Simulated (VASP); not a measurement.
# OsO3 (R3c) in VASP: notebook

One crystal, OsO3, is run at these levels: r2SCAN; tasks: single point.

Everything below comes from runs of VASP 6.6.1. Logs are shortened: lines on timing, memory, paths and dates and some standing lists are left out, and cuts for length are marked.

## Step 1: The structure

It takes space group R3c (No. 161, trigonal). Conventional cell: a = 4.608 Å, b = 4.608 Å, c = 12.778 Å, α = 90.00°, β = 90.00°, γ = 120.00°. Os (site symmetry 3) is surrounded by 6 O at 1.84 to 1.88 Å. O (site symmetry 1) is surrounded by 2 Os at 1.84 to 1.88 Å.

The cell was built by a generator and needn't be a form met in nature.

## Step 2: Single point, r2SCAN

Contents of POSCAR:

```
OsO3
1.0
    2.1376889248     -4.0820826666      0.0000003345
    0.0000000000      2.6007692673     -3.8038286048
    2.8841563541      4.1111331864      0.0198622059
Os O
2 6
Direct
    0.0916789792      0.9083210208      0.2750369375
    0.5916789792      0.4083210208      0.7750369375
    0.3344768138     -0.0016475574      0.0133210208
    0.0016475574      0.3228033503      0.0133210208
    0.6771966497      0.6655231862      0.0133210208
    0.1771966497      0.4983524426      0.5133210208
    0.8344768138      0.8228033503      0.5133210208
    0.5016475574      0.1655231862      0.5133210208
```

Contents of INCAR.step1:

```
SYSTEM = OsO3
PREC     = Accurate       ! precision mode
ENCUT    = 520            ! plane-wave cutoff, eV
ISMEAR   = 1              ! smearing method
SIGMA    = 0.0126         ! smearing width, eV
LREAL    = .False.        ! projectors in reciprocal space
LASPH    = .True.         ! aspherical terms in the spheres
NELM     = 100            ! most SCF steps
NBANDS   = 36             ! bands
GGA      = PE             ! functional
ALGO     = Normal         ! electronic algorithm
EDIFF    = 1E-4           ! SCF threshold, eV
LWAVE    = .True.         ! write WAVECAR
LCHARG   = .False.        ! write CHGCAR
```

Contents of INCAR.step2:

```
SYSTEM = OsO3
PREC     = Accurate       ! precision mode
ENCUT    = 520            ! plane-wave cutoff, eV
EDIFF    = 1E-6           ! SCF threshold, eV
ISMEAR   = 1              ! smearing method
SIGMA    = 0.0126         ! smearing width, eV
LREAL    = .False.        ! projectors in reciprocal space
LASPH    = .True.         ! aspherical terms in the spheres
NELM     = 100            ! most SCF steps
ALGO     = Normal         ! electronic algorithm
ISIF     = 2              ! what is computed and relaxed
LWAVE    = .False.        ! write WAVECAR
LCHARG   = .False.        ! write CHGCAR
METAGGA  = R2SCAN         ! meta-GGA
LMIXTAU  = .True.       
NBANDS   = 36             ! bands
ISTART   = 1
```

Contents of KPOINTS:

```
Automatic mesh
0
Gamma
  5 5 5
  0 0 0
```

Potentials or basis: VASP PAW PBE potentials, release 64 (Os, O).

Run with:

```sh
cat potpaw_PBE.64/Os/POTCAR potpaw_PBE.64/O/POTCAR > POTCAR
cp INCAR.step1 INCAR
mpirun -np 1 vasp_std > vasp.out
cp INCAR.step2 INCAR
mpirun -np 1 vasp_std > vasp.out
```

OUTCAR:

```text
SYSTEM = OsO3
   PREC = Accurate
   ENCUT = 520
   EDIFF = 1E-6
   ISMEAR = 1
   LREAL = .False.
   LASPH = .True.
   NELM = 100
   ISIF = 2
   METAGGA = R2SCAN
   ISTART = 1

 ion  position               nearest neighbor table
   1  0.092  0.908  0.275-   8 1.84   7 1.84   6 1.84   5 1.88   3 1.88   4 1.88
   2  0.592  0.408  0.775-   5 1.84   4 1.84   3 1.84   8 1.88   6 1.88   7 1.88
   3  0.334  0.998  0.013-   2 1.84   1 1.88
   4  0.002  0.323  0.013-   2 1.84   1 1.88
   5  0.677  0.666  0.013-   2 1.84   1 1.88
   6  0.177  0.498  0.513-   1 1.84   2 1.88
   7  0.834  0.823  0.513-   1 1.84   2 1.88
   8  0.502  0.166  0.513-   1 1.84   2 1.88

  LATTYP: Found a trigonal (rhomboedric) cell.
 ALAT       =     5.0219685840
 COS(alpha) =     0.5790449840

  Lattice vectors:

 A1 = (   2.8841563541,   1.5103639191,   3.8236908107)
 A2 = (   5.0218452789,   0.0290505198,   0.0198625404)
 A3 = (   2.8841563541,   4.1111331864,   0.0198622059)

Analysis of symmetry for initial positions (statically):
=====================================================================
 Subroutine PRICEL returns:
 Original cell was already a primitive cell.

 Routine SETGRP: Setting up the symmetry group for a
 trigonal (rhombohedral) supercell.

 Subroutine GETGRP returns: Found  6 space group operations
 (whereof  3 operations were pure point group operations)
 out of a pool of 12 trial point group operations.

The static configuration has the point symmetry C_3 .
 The point group associated with its full space group is C_3v.

Analysis of symmetry for dynamics (positions and initial velocities):
=====================================================================
 Subroutine PRICEL returns:
 Original cell was already a primitive cell.

 Routine SETGRP: Setting up the symmetry group for a
 trigonal (rhombohedral) supercell.

 Subroutine GETGRP returns: Found  6 space group operations
 (whereof  3 operations were pure point group operations)
 out of a pool of 12 trial point group operations.

The dynamic configuration has the point symmetry C_3 .
 The point group associated with its full space group is C_3v.

 Subroutine INISYM returns: Found  6 space group operations
 (whereof  3 operations are pure point group operations),
 and found     1 'primitive' translations

----------------------------------------------------------------------------------------

                                     Primitive cell

  volume of cell :      78.3236

  direct lattice vectors                    reciprocal lattice vectors
     2.137688925 -4.082082667  0.000000334     0.200319066 -0.140070702 -0.095769714
     0.000000000  2.600769267 -3.803828605     0.001035200  0.000542088 -0.262522384
     2.884156354  4.111133186  0.019862206     0.198248666  0.103818084  0.070982926

  length of vectors
     4.607940195  4.607940195  5.021968584     0.262524985  0.262524985  0.234775007

  position of ions in fractional coordinates (direct lattice)
     0.091678979  0.908321021  0.275036937
     0.591678979  0.408321021  0.775036937
     0.334476814  0.998352443  0.013321021
     0.001647557  0.322803350  0.013321021
     0.677196650  0.665523186  0.013321021
     0.177196650  0.498352443  0.513321021
     0.834476814  0.822803350  0.513321021
     0.501647557  0.165523186  0.513321021

  ion indices of the primitive-cell ions
   primitive index   ion index
                 1           1
                 2           2
                 3           3
                 4           4
                 5           5
                 6           6
                 7           7
                 8           8

----------------------------------------------------------------------------------------

 KPOINTS: Automatic mesh

Automatic generation of k-mesh.
 Grid dimensions read from file:
 generate k-points for:    5    5    5

 Generating k-lattice:

  Cartesian coordinates                     Fractional coordinates (reciprocal lattice)
     0.040063813 -0.028014140 -0.019153943     0.200000000  0.000000000  0.000000000
     0.000207040  0.000108418 -0.052504477    -0.000000000  0.200000000  0.000000000
     0.039649733  0.020763617  0.014196585    -0.000000000  0.000000000  0.200000000

  Length of vectors
     0.052504997  0.052504997  0.046955001

  Shift w.r.t. Gamma in fractional coordinates (k-lattice)
     0.000000000  0.000000000  0.000000000

 Subroutine IBZKPT returns following result:
 ===========================================

 Found     19 irreducible k-points:

 Following reciprocal coordinates:
            Coordinates               Weight
  0.000000  0.000000  0.000000      1.000000
  0.200000 -0.000000 -0.000000      6.000000
  0.400000 -0.000000 -0.000000      6.000000
  0.200000  0.200000 -0.000000      6.000000
  0.400000  0.200000 -0.000000     12.000000
 -0.400000  0.200000  0.000000     12.000000
[... 11 lines left out ...]
  0.000000  0.000000  0.400000      2.000000
  0.200000 -0.000000  0.400000      6.000000
   k-points           NKPTS =     19   k-points in BZ     NKDIM =     19   number of bands    NBANDS=     36
   number of dos      NEDOS =    301   number of ions     NIONS =      8
   total plane-waves  NPLWV =  51840
   dimension x,y,z NGX =    36 NGY =   36 NGZ =   40
   dimension x,y,z NGXF=    72 NGYF=   72 NGZF=   80
   ions per type =               2   6
   NGX,Y,Z   is equivalent  to a cutoff of  12.99, 12.99, 13.24 a.u.
   NGXF,Y,Z  is equivalent  to a cutoff of  25.98, 25.98, 26.48 a.u.
 SYSTEM =  OsO3
   PREC   = accura    normal or accurate (medium, high low for compatibility)
   ISTART =      1    job   : 0-new  1-cont  2-samecut
   ICHARG =      0    charge: 1-file 2-atom 10-const
   ISPIN  =      1    spin polarized calculation?
   LNONCOLLINEAR =      F non collinear calculations
   LSORBIT =      F    spin-orbit coupling
   LASPH  =      T    aspherical Exc in radial PAW
   ENCUT  =  520.0 eV  38.22 Ry    6.18 a.u.   8.57  8.57  9.34*2*pi/ulx,y,z
   NELM   =    100;   NELMIN=  2; NELMDL=  0     # of ELM steps
   EDIFF  = 0.1E-05   stopping-criterion for ELM
   LREAL  =      F    real-space projection
   EDIFFG = 0.1E-04   stopping-criterion for IOM
   NSW    =      0    number of steps for IOM
   IBRION =     -1    ionic relax: 0-MD 1-quasi-New 2-CG
   NFREE  =      0    steps in history (QN), initial steepest desc. (CG)
   ISIF   =      2    stress and relaxation
   ISYM   =      2    0-nonsym 1-usesym 2-fastsym
   POTIM  = 0.5000    time-step for ionic-motion
   TEBEG  =    0.0;   TEEND  =   0.0 temperature during run
   PSTRESS=    0.0 pullay stress
   NELECT =      52.0000    total number of electrons
   NUPDOWN=      -1.0000    fix difference up-down
   EMIN   =  10.00;   EMAX   =-10.00  energy-range for DOS
   EFERMI =   0.00;   METHOD = LEGACY
   ISMEAR =     1;   SIGMA  =   0.01  broadening in eV -4-tet -1-fermi 0-gaus
   EFERMI_NEDOS =   21; number of points for ismear=-14 and -15
   IALGO  =     38    algorithm
   IMIX   =      4    mixing-type and parameters
     AMIX     =   0.40;   BMIX     =  1.00
     AMIX_MAG =   1.60;   BMIX_MAG =  1.00
  volume/ion in A,a.u.               =       9.79        66.07
  Fermi-wavevector in a.u.,A,eV,Ry     =   1.428165  2.698841 27.751205  2.039656
  Thomas-Fermi vector in A             =   2.548256
   LORBIT       =      0    0 simple, 1 ext, 2 COOP (PROOUT), +10 PAW based schemes
   METAGGA = R2SCAN    functional components
   LHFCALC =     F    Hartree Fock is set to
   AEXX    =    0.0000 exact exchange contribution
   IVDW    =     0    specifies the selected vdW correction
   LEPSILON=     F    determine dielectric tensor
   LRPA    =     F    only Hartree local field effects (RPA)
 non-spin polarized calculation
 Methfessel and Paxton  Order N= 1 SIGMA  =   0.01
  energy-cutoff  :      520.00
  volume of cell :       78.32
 maximum number of plane-waves:      2139
 NGX is ok and might be reduce to    36
   NGX = 17   NGY = 17   NGZ = 19

 number of electron      51.9999998 magnetization

 Free energy of the ion-electron system (eV)
  ---------------------------------------------------
  ext. energy  EPLUGINS =         0.00000000
  ---------------------------------------------------
  free energy    TOTEN  =      -148.50309342 eV

  energy without entropy =     -148.50293851  energy(sigma->0) =     -148.50304179

 E-fermi :   4.7811     XC(G=0): -12.8064

 val. band max:        4.7735303979   @ k =  -0.4000   0.4000   0.0000
 cond. band min:       4.7850495459   @ k =   0.4000   0.4000  -0.0000
 fundamental gap:      0.0115191479
 Fermi energy:         4.7810829318

 k-point     1 :       0.0000    0.0000    0.0000
  band No.  band energies     occupation
      1     -17.4995      2.00000
      2     -16.1969      2.00000
      3     -16.1969      2.00000
      4     -14.7662      2.00000
      5     -14.4728      2.00000
      6     -14.4728      2.00000
[... 28 lines left out ...]
     35      13.3540      0.00000
     36      16.7098      0.00000

 k-point     2 :       0.2000   -0.0000   -0.0000
  band No.  band energies     occupation
      1     -17.2477      2.00000
      2     -16.1194      2.00000
      3     -16.0686      2.00000
      4     -14.9117      2.00000
      5     -14.7698      2.00000
      6     -14.7176      2.00000
[... 28 lines left out ...]
     35      13.9324      0.00000
     36      17.4973      0.00000

 k-point     3 :       0.4000   -0.0000   -0.0000
  band No.  band energies     occupation
      1     -16.5761      2.00000
      2     -15.9594      2.00000
      3     -15.7252      2.00000
      4     -15.4443      2.00000
      5     -15.2618      2.00000
      6     -15.2289      2.00000
[... 28 lines left out ...]
     35      15.7917      0.00000
     36      17.4982      0.00000

 k-point     4 :       0.2000    0.2000   -0.0000
  band No.  band energies     occupation
      1     -16.8867      2.00000
      2     -16.0750      2.00000
      3     -15.7939      2.00000
      4     -15.3087      2.00000
      5     -15.2294      2.00000
      6     -14.7317      2.00000
[... 28 lines left out ...]
     35      15.0541      0.00000
     36      17.8034      0.00000

 k-point     5 :       0.4000    0.2000   -0.0000
  band No.  band energies     occupation
      1     -16.3359      2.00000
      2     -16.1242      2.00000
      3     -15.7766      2.00000
      4     -15.5753      2.00000
      5     -15.3059      2.00000
      6     -15.0415      2.00000
[... 460 lines left out ...]
 k-point    17 :       0.2000   -0.2000    0.2000
  band No.  band energies     occupation
      1     -16.8485      2.00000
      2     -16.0290      2.00000
      3     -15.7894      2.00000
      4     -15.5382      2.00000
      5     -14.9893      2.00000
      6     -14.8777      2.00000
[... 28 lines left out ...]
     35      15.3332      0.00000
     36      17.2803      0.00000

 k-point    18 :       0.0000    0.0000    0.4000
  band No.  band energies     occupation
      1     -16.6997      2.00000
      2     -15.8771      2.00000
      3     -15.6795      2.00000
      4     -15.6795      2.00000
      5     -15.1564      2.00000
      6     -15.1564      2.00000
[... 28 lines left out ...]
     35      15.1797      0.00000
     36      16.4906      0.00000

 k-point    19 :       0.2000   -0.0000    0.4000
  band No.  band energies     occupation
      1     -16.4553      2.00000
      2     -16.2194      2.00000
      3     -15.6444      2.00000
      4     -15.4600      2.00000
      5     -15.3676      2.00000
      6     -15.0565      2.00000
[... 28 lines left out ...]
     35      16.2555      0.00000
     36      16.6757      0.00000

------------------------ aborting loop because EDIFF is reached ----------------------------------------

  FORCE on cell =-STRESS in cart. coord.  units (eV):
  Direction    XX          YY          ZZ          XY          YZ          ZX
  --------------------------------------------------------------------------------------
  -------------------------------------------------------------------------------------
  Total       12.2144061     12.3114576     12.3309862     -0.0700278     -0.0250734     -0.0478797
  in kB      249.8564121    251.8416871    252.2411607     -1.4324793     -0.5128992     -0.9794206
  external PRESSURE =     251.3130867 kB  Pullay stress =       0.0000000 kB

 VOLUME and BASIS-vectors are now :
 -----------------------------------------------------------------------------
  energy-cutoff  :      520.00
  volume of cell :       78.32
      direct lattice vectors                 reciprocal lattice vectors
     2.137688925 -4.082082667  0.000000334     0.200319066 -0.140070702 -0.095769714
     0.000000000  2.600769267 -3.803828605     0.001035200  0.000542088 -0.262522384
     2.884156354  4.111133186  0.019862206     0.198248666  0.103818084  0.070982926

 POSITION                                       TOTAL-FORCE (eV/Angst)
 -----------------------------------------------------------------------------------
      0.98923      3.11881     -3.44963         0.065536      0.034320      0.023465
      3.50015      1.83295     -1.53779         0.065536      0.034320      0.023465
      0.75343      1.28589     -3.79730        -0.035142     -0.162935      0.250888
      0.04194      0.88758     -1.22762         0.123545     -0.128366     -0.242871
      1.48606     -0.97874     -2.53127        -0.153939      0.256981     -0.031482
      1.85929      2.68310     -1.88545        -0.153939      0.063917      0.250888
      3.26435      0.84385     -3.11961        -0.035142      0.174660     -0.242871
      2.55286      0.49305     -0.61943         0.123545     -0.272897     -0.031482
 -----------------------------------------------------------------------------------
    total drift:                                0.000481      0.000298      0.000155

  FREE ENERGIE OF THE ION-ELECTRON SYSTEM (eV)
  ---------------------------------------------------
  free  energy   TOTEN  =      -148.5030934249 eV

  energy  without entropy=     -148.5029385128  energy(sigma->0) =     -148.50304179
```

Run time: 5.4 min. Hardware: 1 thread of AMD EPYC 7R43 (Zen 3), shared host; peak memory 0.2 GiB.

Results:

| Quantity | Value |
| --- | --- |
| Free energy | -148.5031 eV |
| Pressure | 25.1 GPa |
| Largest force | 0.301 eV/Å |
| Band gap on the k mesh | none (metal or under the smearing width) |

Forces in eV/Å, atoms in the order of the input:
```
Os   0.066  0.034  0.023
Os   0.066  0.034  0.023
O   -0.035 -0.163  0.251
O    0.124 -0.128 -0.243
O   -0.154  0.257 -0.031
O   -0.154  0.064  0.251
O   -0.035  0.175 -0.243
O    0.124 -0.273 -0.031
```

Caveat: so large a pressure means that the cell lies far from this level's equilibrium, or that cutoff or potentials fall short; the potentials were made for another functional, which shifts forces and pressure.

## Step 3: Single point, r2SCAN

This run uses another cell than the first one, of 13.20 Å³/atom, 1.349 times its volume.

Contents of POSCAR:

```
OsO3
1.0
    2.3740862200     -4.5335024300      0.0000000000
    0.0000000000      2.8883766800     -4.2244771200
    3.1414932300      4.5335024300      0.0000000000
Os O
2 6
Direct
    0.1050000000      0.8950000000      0.3150000000
    0.6050000000      0.3950000000      0.8150000000
    0.2920000000      0.0000000000      0.0000000000
    0.0000000000      0.2920000000      0.0000000000
    0.7080000000      0.7080000000      0.0000000000
    0.2080000000      0.5000000000      0.5000000000
    0.7920000000      0.7920000000      0.5000000000
    0.5000000000      0.2080000000      0.5000000000
```

Contents of INCAR.step1:

```
PREC = Accurate
ENCUT = 520
ISMEAR = -5
SIGMA = 0.0126
LREAL = F
LASPH = T
NELM = 100
LMAXMIX = 4
NBANDS = 36
GGA = PE
ALGO = Normal
EDIFF = 1E-4
LWAVE = T
LCHARG = F
```

Contents of INCAR.step2:

```
PREC = Accurate
ENCUT = 520
EDIFF = 1E-6
ISMEAR = 1
SIGMA = 0.0126
LREAL = F
LASPH = T
NELM = 100
ALGO = Normal
ISIF = 2
LWAVE = F
LCHARG = F
LMAXMIX = 4
METAGGA = R2SCAN
LMIXTAU = T
LORBIT = 11
NBANDS = 36
ISTART = 1
```

Contents of KPOINTS:

```
regular mesh
0
Gamma
  6 6 6
```

Potentials or basis: VASP PAW PBE potentials, release 64 (Os, O).

Run with:

```sh
cat potpaw_PBE.64/Os/POTCAR potpaw_PBE.64/O/POTCAR > POTCAR
cp INCAR.step1 INCAR
mpirun -np 1 vasp_std > vasp.out
cp INCAR.step2 INCAR
mpirun -np 1 vasp_std > vasp.out
```

It took 6.4 min on 1 thread of Intel Xeon Platinum 8488C (Sapphire Rapids), shared host; peak memory 0.32 GiB.

The run converged. Its results:

```
Free energy                                           : -144.9466 eV
Pressure                                              : -35.2 GPa
Largest force                                         : 3.392 eV/Å
Band gap on the k mesh                                : none (metal or under the smearing width)
Valence electrons inside the program's atomic spheres : Os 6.72; O 4.87
```

Forces in eV/Å, atoms in the order of the input:
```
Os  -1.175 -0.615 -0.421
Os  -1.175 -0.615 -0.421
O    1.926 -0.802 -2.674
O   -1.190  3.168  0.223
O    0.438 -1.751  2.871
O    0.438  2.040 -2.674
O    1.926 -2.783  0.223
O   -1.190  1.358  2.871
```

Stress tensor (GPa, compression positive):
```
-33.89   1.33   0.91
  1.33 -35.74   0.48
  0.91   0.48 -36.11
```

Levels at points of the mesh, in eV from the Fermi level:
```tsv
k point	band 24	band 25	band 26	band 27	band 28	band 29
(0.00, 0.00, 0.00)	-1.35	-0.43	-0.43	0.03	0.45	0.45
(0.50, 0.00, 0.00)	-1.46	-0.73	-0.73	0.35	0.35	0.62
(0.50, 0.50, 0.00)	-1.54	-0.42	-0.13	0.14	0.33	0.70
(0.00, 0.00, 0.50)	-1.75	0.20	0.20	0.42	0.42	0.42
```

Caveat: the pressure on the cell as given is tens of GPa; the PAW data sets were made with another functional, which shifts forces and pressure a little; tetrahedron occupations give inexact forces and stress in metals. Spin-orbit coupling is left out, which matters for the levels of Os.
